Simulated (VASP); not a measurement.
Wanted: the native input for a VASP 6.6.1 run.

```yaml
Task: single point
Functional: PBE
Potentials_or_basis: VASP PAW PBE potentials, release 64 (Au, Rb_sv, I)
Cutoff: 520 eV
k_mesh: 2 × 2 × 2
Occupations: fermi-dirac, width 0.05 eV
Spin: no spin polarisation
Dipole_correction: no
Further_INCAR_settings: ALGO = Fast; EDIFF = 1e-07; NBANDS = 46
```

The structure of RbAu2I6 (a cell with a defect) lies in POSCAR:

```
RbAu2I6
1.0
    3.1586830000      3.8227030000      5.9621710000
    3.2990390000     -4.1210870000      6.0824980000
    8.5940820000     -0.1543880000     -0.1363430000
Au Rb I
2 1 6
Direct
    0.0121671130      0.9861042201      0.9967094411
    0.4992969977      0.5043956502      0.5051349452
    0.2840292318      0.2837740971      0.2228000478
    0.2735191841      0.8009622714      0.1827564401
    0.2122733983      0.7303871513      0.8096689010
    0.7296892092      0.2262680771      0.8179955566
    0.8031549834      0.2700703043      0.1831149087
    0.7216231507      0.6963256017      0.3475697468
    0.2801184197      0.2880967772      0.6550097155
```

The cell was built by a generator and needn't be a form met in nature.

The input as run:

INCAR

```
PREC = Accurate ; ENCUT = 520
EDIFF = 1E-7 ; ISMEAR = -1
SIGMA = 0.05 ; LREAL = F
LASPH = T ; NELM = 100
ALGO = Fast ; ISIF = 2
LWAVE = F ; LCHARG = F
GGA = PE ; NBANDS = 46
```

KPOINTS

```
regular mesh
0
Gamma
  2 2 2
```

Potentials or basis: VASP PAW PBE potentials, release 64 (Au, Rb_sv, I).

The run is started by

```console
$ cat potpaw_PBE.64/Au/POTCAR potpaw_PBE.64/Rb_sv/POTCAR potpaw_PBE.64/I/POTCAR > POTCAR
$ mpirun -np 1 vasp_std > vasp.out
```

Results of the run:

```yaml
Pressure: 1.1 GPa
Largest_force: 1.295 eV/Å
Band_gap_on_the_k_mesh: none (metal or under the smearing width)
```

Caveat: the k mesh is coarse (spacing up to 0.48 Å⁻¹), so the values aren't converged; an odd number of electrons without spin polarisation forces a metal; a magnetic or distorted state may lie lower.

Wall time 6.8 min on 1 thread of Intel(R) Xeon(R) Platinum 8259CL CPU @ 2.50GHz (Skylake/Cascade Lake), with other jobs on the host, peak memory 0.59 GiB.
